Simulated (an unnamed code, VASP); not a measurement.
# Cross-check of Mg (Mg slab) between VASP and the unnamed code, part 2 of 2

Wanted: the spread between two codes on one cell, functional and k mesh.  The structure shown is the end of the VASP relaxation below.

VASP 6.6.1 and the unnamed code.

So far: Starting point; VASP: relaxation, PBE with D3(BJ).

## (3) the unnamed code: single point, PBE with D3(BJ)

Level of this step: the unnamed code beside VASP: Kohn-Sham DFT, plane waves, PBE with D3(BJ) (unnamed code).

The unnamed code runs on its default PAW (the set named soft_2) files.

The same cell, functional, mesh and smearing now go to the unnamed code, which takes its cutoff from its data sets.

File input.yaml:

```yaml
crystal:
  lattice:
    - [5.24347534, 3.0273219, 0.0]
    - [-5.24347534, 3.0273219, 0.0]
    - [0.0, 0.0, 31.53463376]
  atoms:
    - { symbol: Mg, position: [0.0, 0.0, 0.25368933] }
    - { symbol: Mg, position: [0.0, 0.5, 0.25368933] }
    - { symbol: Mg, position: [0.5, 0.0, 0.25368933] }
    - { symbol: Mg, position: [0.5, 0.5, 0.25368933] }
    - { symbol: Mg, position: [0.16666667, 0.33333333, 0.34029143] }
    - { symbol: Mg, position: [0.16666667, 0.83333333, 0.34029143] }
    - { symbol: Mg, position: [0.66666667, 0.33333333, 0.34029143] }
    - { symbol: Mg, position: [0.66666667, 0.83333333, 0.34029143] }
    - { symbol: Mg, position: [0.0, 0.0, 0.42276345] }
    - { symbol: Mg, position: [0.0, 0.5, 0.42276345] }
    - { symbol: Mg, position: [0.5, 0.0, 0.42276345] }
    - { symbol: Mg, position: [0.5, 0.5, 0.42276345] }
    - { symbol: Mg, position: [0.16666667, 0.33333333, 0.50689637] }
    - { symbol: Mg, position: [0.16666667, 0.83333333, 0.50689637] }
    - { symbol: Mg, position: [0.66666667, 0.33333333, 0.50689637] }
    - { symbol: Mg, position: [0.66666667, 0.83333333, 0.50689637] }
hamiltonian:
  xc: pbe
  pseudopotentials: { kind: paw }
  dispersion: d3bj
kpoints:
  mp_grid: { grid: [6, 6, 1] }
scf:
  occupations: { method: methfessel_paxton, width: 0.1 }
  n_extra_bands: 8
efield:
  axis: 3
  dipole_correction: true
  ramp_width: 0.04
output:
  forces: true
  eigenvalues: true
```

Started as:

```sh
$ dft run input.yaml --threads 8 --pin off --max-ram 18432MiB --backend cpu --events-out ev --progress --plain --runs-dir out
```

Numbers of over 12 decimals in the logs are rounded to 6 here.

Log:

```text
scf.n_extra_bands = 8 over 80 filled bands (N_el = 160.0): the run solves 88 bands
Engine: dft, aarch64-unknown-linux-gnu
Pseudopotentials: kind: paw
Pseudopotential: Mg, paw, valence charge 10, recommended cutoff 420 eV (normal), Mg.paw
Functional definition: PBE
  parameter kappa = 0.804
  parameter beta = 0.066725
  exchange = pbe_x(kappa = kappa, mu = beta*pi^2/3)
  correlation = pbe_c(beta = beta)
Crystal: 16 atoms, lattice volume = 1001.142 Å³
Basis set: ecut = 420 eV, 19515 PW (Γ), exchange–correlation on 90×90×432 points (8 copies of the dense FFT grid, shifted against one another)
Bands: 88, of which v1, the nominal top of the filled ones, is band 80 counted from 1 (79 counted from 0)
Symmetry: 24 space group operations
Space group: P3m1 (ITA 156), of the structure as read, at distance tolerance 1.0e-4 Å
k-points: 7 of 36 (time reversal used)
Non-local potential: Mg, projectors of the file, l = 0: 3, l = 1: 2, l = 2: 1
PAW form: soft (Blöchl's): semilocal exchange-correlation on the pseudo side does not see the compensation charge
PAW one-centre angular grid: Mg, 110 points (default); XC on 64 Gauss nodes
Initial density: superposition of atomic densities (neutral atoms: chi_scale 0, normalization atom), corrected by the library's trained network
Initial wavefunctions: pseudopotential atomic-orbital guess
Functional: x = pbe(κ = 0.804, μ = 0.219515), c = pbe(β = 0.066725)
SCF iter   1: F=—  HF=-30782.123407 eV  |F-HF|=—  |Δ(HF+E_count)|=         —  Δρ=7.89e-4  dr2=7.12e-2  ethr=1.77e-3  p=-0.006 e·Å  D=-1.16e-3 V/Å  ΔV_dip=0.04 eV  dr2_dipole=5.19e-3  V_vac-E_F(+/−)=3.76/3.72 eV  ⟨swp⟩=13.7  Hψ=3202  notcnv=0
efield: sawtooth ramp at fractional position 0.8603 (placed from the atoms, in the widest stretch of the axis that holds none; the zero of the levels goes with the place), width 0.0400; the density the first Hamiltonian is built on has a dipole p = -0.006 e·Å; the dipole correction subtracts the counter field D = -1.16e-3 V/Å, which shifts the + side's vacuum level by +0.04 eV against the − side's; the planar-averaged density in the ramp window peaks in size at 2.4e-6 e/Å³
preconditioner: auto → LDOS  [insulator: Δε(μ)=0.106 eV  Ē_g=3.851 eV  σ=0.100 eV  W_gap=0.65  n_scr=122 (ndim 8)  ℏωp=6.6 eV  f_vac=0.608  D(μ)=6.66/eV (n_scr^D=10)  ε∞_Penn≈4.0  β→1.0]
SCF iter   2: F=—  HF=-30782.124054 eV  |F-HF|=—  |Δ(HF+E_count)|=   6.47e-4  S|Δr|=    0.00e0  Δρ=3.96e-4  dr2=6.80e-2  ethr=4.45e-5  p=-0.018 e·Å  D=-3.27e-3 V/Å  ΔV_dip=0.10 eV  dr2_dipole=2.35e-2  V_vac-E_F(+/−)=3.63/3.53 eV  ⟨swp⟩=2.3  Hψ=864  notcnv=0  defer=2
SCF iter   3: F=—  HF=-30782.121513 eV  |F-HF|=—  |Δ(HF+E_count)|=   2.54e-3  S|Δr|=    0.00e0  Δρ=2.19e-4  dr2=1.62e-2  ethr=4.25e-5  p=0.010 e·Å  D=1.74e-3 V/Å  ΔV_dip=-0.05 eV  dr2_dipole=5.99e-3  V_vac-E_F(+/−)=3.66/3.71 eV  ⟨swp⟩=2.0  Hψ=665  notcnv=0  defer=4
SCF iter   4: F=—  HF=-30782.120799 eV  |F-HF|=—  |Δ(HF+E_count)|=   7.14e-4  S|Δr|=    0.00e0  Δρ=7.28e-5  dr2=1.19e-3  ethr=1.01e-5  p=-0.006 e·Å  D=-1.12e-3 V/Å  ΔV_dip=0.04 eV  dr2_dipole=5.70e-5  V_vac-E_F(+/−)=3.69/3.65 eV  ⟨swp⟩=2.0  Hψ=643  notcnv=0  defer=4
SCF iter   5: F=—  HF=-30782.120722 eV  |F-HF|=—  |Δ(HF+E_count)|=   7.69e-5  S|Δr|=    0.00e0  Δρ=2.37e-5  dr2=2.58e-5  ethr=7.42e-7  p=-0.004 e·Å  D=-8.13e-4 V/Å  ΔV_dip=0.03 eV  dr2_dipole=6.98e-7  V_vac-E_F(+/−)=3.67/3.64 eV  ⟨swp⟩=2.0  Hψ=662  notcnv=0  defer=4
SCF iter   6: F=—  HF=-30782.120737 eV  |F-HF|=—  |Δ(HF+E_count)|=   1.50e-5  S|Δr|=    0.00e0  Δρ=8.29e-6  dr2=3.06e-6  ethr=1.61e-8  p=-0.004 e·Å  D=-6.97e-4 V/Å  ΔV_dip=0.02 eV  dr2_dipole=4.53e-8  V_vac-E_F(+/−)=3.67/3.64 eV  ⟨swp⟩=2.6  Hψ=758  notcnv=0  defer=2
SCF iter   7: F=—  HF=-30782.120737 eV  |F-HF|=—  |Δ(HF+E_count)|=   6.42e-8  S|Δr|=    0.00e0  Δρ=2.31e-6  dr2=2.40e-7  ethr=1.91e-9  p=-0.004 e·Å  D=-7.11e-4 V/Å  ΔV_dip=0.02 eV  dr2_dipole=3.98e-11  V_vac-E_F(+/−)=3.67/3.64 eV  ⟨swp⟩=2.0  Hψ=712  notcnv=0  defer=2
SCF iter   8: F=-30782.120737 eV  HF=-30782.120737 eV  |F-HF|=2.47e-9  |Δ(HF+E_count)|=   5.63e-8  S|Δr|=    0.00e0  Δρ=5.75e-7  dr2=2.01e-8  ethr=6.25e-11  p=-0.004 e·Å  D=-7.03e-4 V/Å  ΔV_dip=0.02 eV  dr2_dipole=4.84e-9  V_vac-E_F(+/−)=3.67/3.64 eV  ⟨swp⟩=13.0  Hψ=2252  notcnv=0
SCF 1 converged in 8 iterations: F = -30782.120737 eV  dr2 = 2.01e-8
  greatest PAW one-centre occupation: 1.000 electrons in one spin orbital (limit 2), on the Mg atom at site 11 (counted from 0), in its partial waves of l = 0
SCF converged after 8 iterations
Stability not checked: this state was not tested for a lower state beside it, because cold or Methfessel-Paxton smearing, or corrected tetrahedra, fill the levels in a way that the test cannot read (fill_not_monotonic; see scf.lower_state_search)
Free energy (F): -30782.120737 eV
Harris-Foulkes:  -30782.120737 eV  (|F-HF|=2.47e-9)
Internal energy: -30782.116556 eV  (E = F + TS)
E sigma→0 (E₀):  -30782.119691 eV
Entropy (-TS):   -0.004181 eV (-0.261 meV/atom)
Fermi energy:    -0.212368 eV
Dipole field:    D = -0.000745 V/Å  (p = -0.004119 e·Å, saw-weighted, corrected)
Work function:   Φ+ = 3.6673 eV   Φ− = 3.6438 eV
Levels:          The Fermi level and band energies are counted from a zero that moves with the ramp; work functions are not
--- Per-component energies (eV) ---
  E_band       = -6655.674748
  E_kinetic    = 1201.280736
  E_local      = -198339.322446  (includes V_loc(G=0)·N_el)
  E_nonlocal   = 1532.282522
  E_hartree    = 94991.972519
  E_xc         = -455.570647
  E_vxc        = -587.718061  (∫ρ·V_xc dr)
  E_paw        = -4677.581904  (= ΣΔE_a)
  E_vpaw       = -446.145356  (= ΣTr[D̂ρ^β])
  E_aug_tail   = -0.000046  (compensation charges beyond the density's cutoff)
  E_efield     = 0.000002  (sawtooth field / dipole correction)
  E_vefield    = 0.002322  (∫n·V_field dr)
  E_ewald      = 74968.720399
  E_disp       = -3.897691  (pairwise vdW)
  E_smearing   = -0.004181  (= −TS)
  E_closure    = -0.000000  (closes the sum)
  Σ components = -30782.120737   (vs F -30782.120737, Δ=0.00e0)
--- Forces (eV/Å), atoms counted from 1 ---
  atom   1  Mg    -0.00000000    -0.00000000     0.09689427
  atom   2  Mg    -0.00000000    -0.00000000     0.09689427
  atom   3  Mg    -0.00000000     0.00000000     0.09689427
  atom   4  Mg    -0.00000000     0.00000000     0.09689427
  atom   5  Mg     0.00000000     0.00000000    -0.11454946
  atom   6  Mg     0.00000000     0.00000000    -0.11454946
  atom   7  Mg     0.00000000     0.00000000    -0.11454946
  atom   8  Mg     0.00000000     0.00000000    -0.11454946
  atom   9  Mg    -0.00000000    -0.00000000     0.02203197
  atom  10  Mg    -0.00000000    -0.00000000     0.02203197
  atom  11  Mg    -0.00000000    -0.00000000     0.02203197
  atom  12  Mg    -0.00000000    -0.00000000     0.02203197
  atom  13  Mg     0.00000000     0.00000000    -0.00437399
  atom  14  Mg     0.00000000    -0.00000000    -0.00437399
  atom  15  Mg     0.00000000     0.00000000    -0.00437399
  atom  16  Mg     0.00000000     0.00000000    -0.00437399
  max |Σ_I F_I| component: 1.12e-5 eV/Å
--- Band table (eV; the first three rows and the last of 7) ---
  k-point 0: bands = [... 76 lower, -1.3809, -1.3809, -1.1882, -1.1882, -1.1882, -0.0258, -0.0258, -0.0258, ... 4 higher]
  k-point 1: bands = [... 76 lower, -1.0448, -1.0448, -0.9543, -0.9543, -0.4710, 0.0485, 0.0485, 0.4956, ... 4 higher]
  k-point 2: bands = [... 76 lower, -1.2535, -1.2410, -1.1692, -0.0669, -0.0669, 0.5220, 0.8814, 0.8814, ... 4 higher]
  k-point 6: bands = [... 76 lower, -0.4959, -0.2920, -0.2696, -0.0400, -0.0400, -0.0400, 0.2354, 0.3341, ... 4 higher]
```

Run time: 10 s. Hardware: 8 threads of Arm Neoverse N1, shared host; peak memory 2.7 GiB; 79 s of CPU time.

## (4) Comparison

Known differences besides the PAW data sets themselves: the data sets hold 160 valence electrons in the unnamed code (default PAW (the set named soft_2) files) and 32 in VASP; the cutoff is 420 eV in the unnamed code and 330 eV in VASP (PREC = Normal, projectors in real space). Total energies have different zeros and are not compared.

Forces on 10 of the 16 atoms, picked by the larger force of the two programs (eV/Å; atoms numbered as in POSCAR):

```csv
atom,"unnamed code x, y, z","VASP x, y, z"
Mg1,"0.000, 0.000, 0.097","0.000, 0.000, 0.102"
Mg2,"0.000, 0.000, 0.097","0.000, 0.000, 0.102"
Mg3,"0.000, 0.000, 0.097","0.000, 0.000, 0.102"
Mg4,"0.000, 0.000, 0.097","0.000, 0.000, 0.102"
Mg5,"0.000, 0.000, -0.115","0.000, 0.000, -0.114"
Mg6,"0.000, 0.000, -0.115","0.000, 0.000, -0.114"
Mg7,"0.000, 0.000, -0.115","0.000, 0.000, -0.114"
Mg8,"0.000, 0.000, -0.115","0.000, 0.000, -0.114"
Mg11,"0.000, 0.000, 0.022","0.000, 0.000, 0.021"
Mg12,"0.000, 0.000, 0.022","0.000, 0.000, 0.021"
```

The forces differ by 2.0 meV/Å r.m.s., which is 4.4 % of the r.m.s. force of 0.04 eV/Å (both taken over all components, held atoms included).

## (5) Summary of results

| Item | Value |
| --- | --- |
| r.m.s. force difference (single point, PBE with D3(BJ)) | 2.0 meV/Å |

What this shows: The r.m.s. force difference is 2.0 meV/Å (single point, PBE with D3(BJ)), within the 12 meV/Å picked in this series as the mark of a large difference. How closely two codes agree says nothing of how well the functional describes the real material.

[Lines on the potential files, build, host, timing and source positions are cut from VASP's logs without a mark.]

[Logs are printed without paths, hosts, clocks, repeated set-up lines and the standing remarks that a program may print on its own settings, such as how far it seeks lower states.]

[Hosts, paths, dates, database ids (printed as entryN), source tags and the programs' standing remarks are cut or masked in the printed files.]
